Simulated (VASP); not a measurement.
Level of theory: vdW-DF2, VASP's PBE PAW potentials (set 64) (plane waves; VASP).

Input for VASP

File POSCAR:
```
Zn
1
    1.3438836898    -2.3276752583     0.0000000000
    1.3438836898     2.3276752583    -0.0000000000
    0.0000000000     0.0000000000     6.1369139542
Zn
2
Direct
  0.3333330000   0.6666670000   0.2500000000
  0.6666670000   0.3333330000   0.7500000000
```

### INCAR
```
SYSTEM = Zn
PREC = Accurate
ENCUT = 520
EDIFF = 1E-6
NELM = 100
ALGO = Normal
LREAL = .FALSE.
LASPH = .TRUE.
ISMEAR = 1
SIGMA = 0.1
GGA = ML
ZAB_VDW = -1.8867
LUSE_VDW = .TRUE.
AGGAC = 0.0
LMAXMIX = 4
LWAVE = .FALSE.
LCHARG = .FALSE.
IBRION = 2
ISIF = 3
NSW = 60
EDIFFG = -0.01
```

File KPOINTS:
```
Automatic mesh
0
Gamma
14 14 6
0 0 0
```

POTCAR, in this order: Zn (PBE.64 set). Program: vasp_std.

Question: What does the run give for the energy per atom (σ→0), volume per atom, band gap (on the k-mesh)?

Answer: 
```
Property                                                     Value
------------------------  ----------------------------------------
energy per atom (σ→0)                                2.369 eV/atom
band gap (on the k-mesh)  none (metal, semimetal or under 0.01 eV)
volume per atom                                      19.50 Å³/atom
```

OSZICAR:
```
...
DAV:   1     0.473344644139E+01   -0.57314E-02   -0.10059E-01  3648   0.378E+00    0.483E-01
DAV:   2     0.473761107249E+01    0.41646E-02   -0.11181E-02  3872   0.200E+00    0.235E-01
DAV:   3     0.473879996818E+01    0.11889E-02   -0.72847E-04  3464   0.391E-01    0.107E-01
DAV:   4     0.473906314777E+01    0.26318E-03   -0.49665E-04  3528   0.256E-01    0.169E-02
DAV:   5     0.473905322075E+01   -0.99270E-05   -0.10158E-04  3304   0.144E-01    0.106E-02
DAV:   6     0.473905604455E+01    0.28238E-05   -0.15854E-05  3328   0.731E-02    0.215E-03
DAV:   7     0.473905574379E+01   -0.30076E-06   -0.74075E-07  1624   0.149E-02
   7 F= 0.47390557E+01 E0= 0.47389427E+01  d E =-.428906E-03
```

The compound is Zn in the hcp structure. This run relaxes it. Symmetry was kept, so distortions that lower it aren't found. The start is the result of an earlier pass, and is already stretched along c (c/a = 2.28), far beyond real zinc. In this pass the cell still grew from 38.39 to 39.00 Å³ while the energy hardly changed, so the volume is only roughly settled. The energy counts from VASP's PBE reference atoms, so its positive sign doesn't show that the metal is unbound.
